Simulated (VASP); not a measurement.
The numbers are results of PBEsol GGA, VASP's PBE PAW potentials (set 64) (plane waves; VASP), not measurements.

A VASP calculation is set up with these files.

INCAR:
```
SIGMA  =  0.05
SYSTEM  =  InAs
ISMEAR  =  0   ! Gaussian
LCHARG  =  F
NELM  =  100
ALGO  =  Normal
PREC  =  Accurate
ENCUT  =  400   ! plane-wave cut-off (eV)
EDIFF  =  1E-7
LMAXMIX  =  4   ! l cut-off of mixed one-centre charges
LWAVE  =  T
LASPH  =  T   ! aspherical one-centre terms
LORBIT  =  11
ISIF  =  2
GGA  =  PS
LREAL  =  F   ! projection in real space or not
```

KPOINTS:
```
Regular mesh
0
Gamma
12 12 12
```

**POSCAR**
```
InAs
1
    0.0000000000     2.9508508777     2.9508508777
    2.9508508777     0.0000000000     2.9508508777
    2.9508508777     2.9508508777     0.0000000000
In As
1 1
Direct
  0.0000000000   0.0000000000   0.0000000000
  0.2500000000   0.2500000000   0.2500000000
```

### KPOINTS_OPT
```
k-points along high-symmetry lines
16
Line-mode
Reciprocal
  0.000000   0.000000   0.000000 ! GAMMA
 -0.500000  -0.500000   0.000000 ! X

 -0.500000  -0.500000   0.000000 ! X
 -0.375000  -0.375000   0.250000 ! U

 -0.375000   0.000000   0.375000 ! K
  0.000000   0.000000   0.000000 ! GAMMA

  0.000000   0.000000   0.000000 ! GAMMA
  0.000000   0.000000   0.500000 ! L

  0.000000   0.000000   0.500000 ! L
 -0.500000  -0.250000   0.250000 ! W

 -0.500000  -0.250000   0.250000 ! W
 -0.500000  -0.500000   0.000000 ! X
```

POTCAR, in this order: In_d As (PBE.64 set). Program: vasp_std.

Output of the run:

### OSZICAR
```
       N       E                     dE             d eps       ncg     rms          rms(c)
DAV:   1     0.103688678780E+03    0.10369E+03   -0.74563E+03  1880   0.128E+03
DAV:   2    -0.153623024812E+01   -0.10522E+03   -0.10245E+03  1932   0.294E+02
DAV:   3    -0.854198307418E+01   -0.70058E+01   -0.69150E+01  2457   0.835E+01
DAV:   4    -0.871325115249E+01   -0.17127E+00   -0.17116E+00  2138   0.148E+01
DAV:   5    -0.872085666799E+01   -0.76055E-02   -0.76052E-02  2678   0.266E+00    0.508E+00
DAV:   6    -0.843479784368E+01    0.28606E+00   -0.47077E-01  2855   0.151E+01    0.279E+00
DAV:   7    -0.839541105270E+01    0.39387E-01   -0.15580E-01  2616   0.473E+00    0.709E-01
DAV:   8    -0.839359092102E+01    0.18201E-02   -0.16615E-02  2303   0.192E+00    0.276E-01
DAV:   9    -0.839376499176E+01   -0.17407E-03   -0.11404E-03  2439   0.380E-01    0.150E-01
DAV:  10    -0.839382929025E+01   -0.64298E-04   -0.16237E-04  2740   0.243E-01    0.806E-02
DAV:  11    -0.839384575382E+01   -0.16464E-04   -0.64421E-05  2133   0.153E-01    0.493E-02
DAV:  12    -0.839384432668E+01    0.14271E-05   -0.83490E-06  2138   0.383E-02    0.627E-03
DAV:  13    -0.839384434639E+01   -0.19708E-07   -0.19026E-06  2317   0.841E-03    0.257E-03
DAV:  14    -0.839384421753E+01    0.12886E-06   -0.96486E-08  1479   0.303E-03    0.181E-03
DAV:  15    -0.839384427595E+01   -0.58421E-07   -0.13863E-08  1056   0.137E-03
   1 F= -.83938443E+01 E0= -.83938317E+01  d E =-.251972E-04
       N       E                     dE             ncg
       N       E                     dE             ncg
```

File OUTCAR:
```
------------------------ aborting loop because EDIFF is reached ----------------------------------------
  FORCE on cell =-STRESS in cart. coord.  units (eV):
  Direction    XX          YY          ZZ          XY          YZ          ZX
  --------------------------------------------------------------------------------------
  Total        2.0977303      2.0977303      2.0977303      0.0000000      0.0000000     -0.0000000
  in kB       65.4016104     65.4016104     65.4016104      0.0000000      0.0000000     -0.0000000
  external PRESSURE =      65.4016104 kB  Pullay stress =       0.0000000 kB
  volume of cell :       51.39
      direct lattice vectors                 reciprocal lattice vectors
     0.000000000  2.950850878  2.950850878    -0.169442653  0.169442653  0.169442653
     2.950850878  0.000000000  2.950850878     0.169442653 -0.169442653  0.169442653
     2.950850878  2.950850878  0.000000000     0.169442653  0.169442653 -0.169442653
  FREE ENERGIE OF THE ION-ELECTRON SYSTEM (eV)
  ---------------------------------------------------
  free  energy   TOTEN  =        -8.3938442759 eV

  energy  without entropy=       -8.3938190788  energy(sigma->0) =       -8.39383168

 total charge

# of ion       s       p       d       tot
------------------------------------------
    1        0.852   0.814   9.900  11.567
    2        1.217   1.616   0.027   2.860
--------------------------------------------------
tot          2.070   2.430   9.927  14.427
```
(Selected blocks of OUTCAR.)

The compound is InAs in the zinc blende structure. This cell is one point of a volume scan, at 0.91 of the reference volume.
